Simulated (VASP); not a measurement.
VASP runs on MnAs (NiAs type) share one base input (PBE GGA, plane waves, VASP's PBE PAW potentials (set 64)) and change the settings named in each case.

### INCAR
```
MAGMOM = 2*3.6 2*0.0
ISPIN = 2   ! spin-polarised
LMAXMIX = 4
EDIFF = 1E-6
LASPH = .True.   ! aspherical one-centre terms
NELM = 100   ! most electronic steps
SIGMA = 0.1
SYSTEM = MnAs
PREC = Accurate
ALGO = Normal   ! blocked Davidson
LCHARG = .False.
LREAL = .False.
GGA = PE   ! PBE
LWAVE = .False.
ISMEAR = 1   ! Methfessel-Paxton
ENCUT = 400   ! plane-wave cut-off (eV)
LORBIT = 10
ISIF = 2
```

**KPOINTS**
```
kpoints
0
gamma
 9 9 5
```

POSCAR:
```
MnAs
1
    1.8600000000    -3.2216140000     0.0000000000
    1.8600000000     3.2216140000     0.0000000000
    0.0000000000     0.0000000000     5.7000000000
Mn As
2 2
Direct
  0.0000000000   0.0000000000   0.5000000000
  0.0000000000   0.0000000000   0.0000000000
  0.3333330000   0.6666670000   0.2500000000
  0.6666670000   0.3333330000   0.7500000000
```

POTCAR, in this order: Mn_pv As (PBE.64 set). Program: vasp_std.

```tsv
change	E (eV/atom)	P (GPa)	moment (μB)	−TS (eV)
base run	-7.0520	-4.58	6.27	0.0006
ISPIN = 1, the spin start removed	-6.6367	-20.35	-	0.0015
MAGMOM = 0 0 0 0	-6.6367	-20.36	0.00	0.0015
MAGMOM = 0.72 0.72 0.0 0.0	-7.0520	-4.56	6.27	0.0006
MAGMOM = 5.6 5.6 0.0 0.0	-7.0520	-4.59	6.27	0.0006
MAGMOM = 3.6 -3.6 0.0 0.0	-7.0169	-6.31	0.00	0.0010
NUPDOWN = 0	-6.6367	-20.35	0.00	0.0015
NUPDOWN = 1	-6.6665	-19.42	1.00	-0.0037
NUPDOWN = 2	-6.7407	-18.40	2.00	0.0016
NUPDOWN = 5	-6.9996	-10.76	5.00	-0.0005
NUPDOWN = 7	-7.0349	-0.70	7.00	0.0013
```
 The base run started the Mn moments parallel. One row starts them antiparallel, and spin orders that need a larger cell were not tried.

The compound is MnAs in the NiAs type structure. The cell was not relaxed at this level.
